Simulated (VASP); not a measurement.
Output of a VASP run:

**OSZICAR**
```
       N       E                     dE             d eps       ncg     rms          rms(c)
DAV:   1     0.622363120571E+02    0.62236E+02   -0.88057E+03   840   0.135E+03
DAV:   2    -0.158590359013E+02   -0.78095E+02   -0.71749E+02  1172   0.256E+02
DAV:   3    -0.188796630252E+02   -0.30206E+01   -0.29930E+01  1072   0.459E+01
DAV:   4    -0.189668708839E+02   -0.87208E-01   -0.87164E-01  1116   0.709E+00
DAV:   5    -0.189686833913E+02   -0.18125E-02   -0.18125E-02  1072   0.842E-01    0.338E+01
DAV:   6    -0.153958808094E+02    0.35728E+01   -0.18164E+01   996   0.314E+01    0.345E+01
DAV:   7    -0.152346907392E+02    0.16119E+00   -0.13284E+00  1028   0.878E+00    0.254E+01
DAV:   8    -0.152251681336E+02    0.95226E-02   -0.26632E-01  1032   0.491E+00    0.903E+00
DAV:   9    -0.152142705831E+02    0.10898E-01   -0.41721E-02  1008   0.175E+00    0.681E-01
DAV:  10    -0.152144063250E+02   -0.13574E-03   -0.70407E-04  1060   0.260E-01    0.607E-01
DAV:  11    -0.152145910606E+02   -0.18474E-03   -0.79674E-04   940   0.313E-01    0.916E-02
DAV:  12    -0.152145812284E+02    0.98322E-05   -0.80935E-05  1016   0.832E-02    0.111E-01
DAV:  13    -0.152145810622E+02    0.16624E-06   -0.31077E-06  1108   0.175E-02    0.331E-02
DAV:  14    -0.152145809974E+02    0.64755E-07   -0.43021E-07  1012   0.617E-03
   1 F= -.15214581E+02 E0= -.15214574E+02  d E =-.145287E-04
```

OUTCAR:
```
------------------------ aborting loop because EDIFF is reached ----------------------------------------
  FORCE on cell =-STRESS in cart. coord.  units (eV):
  Direction    XX          YY          ZZ          XY          YZ          ZX
  --------------------------------------------------------------------------------------
  Total        0.9490332      0.9490332      0.9490332      0.0000000      0.0000000     -0.0000000
  in kB       53.9139741     53.9139741     53.9139741      0.0000000      0.0000000     -0.0000000
  external PRESSURE =      53.9139741 kB  Pullay stress =       0.0000000 kB
  volume of cell :       28.20
      direct lattice vectors                 reciprocal lattice vectors
     0.000000000  2.415944072  2.415944072    -0.206958433  0.206958433  0.206958433
     2.415944072  0.000000000  2.415944072     0.206958433 -0.206958433  0.206958433
     2.415944072  2.415944072  0.000000000     0.206958433  0.206958433 -0.206958433
 POSITION                                       TOTAL-FORCE (eV/Angst)
 -----------------------------------------------------------------------------------
      0.00000      0.00000      0.00000         0.000000     -0.000000      0.000000
      2.41594      2.41594      2.41594        -0.000000      0.000000     -0.000000
 -----------------------------------------------------------------------------------
    total drift:                                0.000000      0.000000      0.000000
  FREE ENERGIE OF THE ION-ELECTRON SYSTEM (eV)
  ---------------------------------------------------
  free  energy   TOTEN  =       -15.2145809974 eV

  energy  without entropy=      -15.2145664687  energy(sigma->0) =      -15.21457373
```
(Selected blocks of OUTCAR.)

### POSCAR
```
YN
1
    0.0000000000     2.4159440724     2.4159440724
    2.4159440724     0.0000000000     2.4159440724
    2.4159440724     2.4159440724     0.0000000000
Y N
1 1
Direct
  0.0000000000   0.0000000000   0.0000000000
  0.5000000000   0.5000000000   0.5000000000
```

Problem. Reconstruct the remaining input files.

Solution. This is not unique; one that fits is the input of the run itself, rev-vdW-DF2, plane waves, VASP's PBE PAW potentials (set 64).

INCAR:
```
AGGAC  =  0.0
ALGO  =  Normal
EDIFF  =  1E-7
ENCUT  =  520
GGA  =  MK
ISIF  =  2
ISMEAR  =  0
LASPH  =  .True.
LCHARG  =  .False.
LMAXMIX  =  4
LREAL  =  .False.
LUSE_VDW  =  .True.
LWAVE  =  .False.
NELM  =  100
PARAM1  =  0.1234568
PARAM2  =  0.7114
PREC  =  Accurate
SIGMA  =  0.05
SYSTEM  =  YN
ZAB_VDW  =  -1.8867
```

### KPOINTS
```
Regular mesh
0
gamma
 9 9 9
```

POTCAR, in this order: Y_sv N (PBE.64 set). Program: vasp_std.

The compound is YN in the rock salt structure. This cell is one point of a volume scan, at 0.97 of the reference volume.
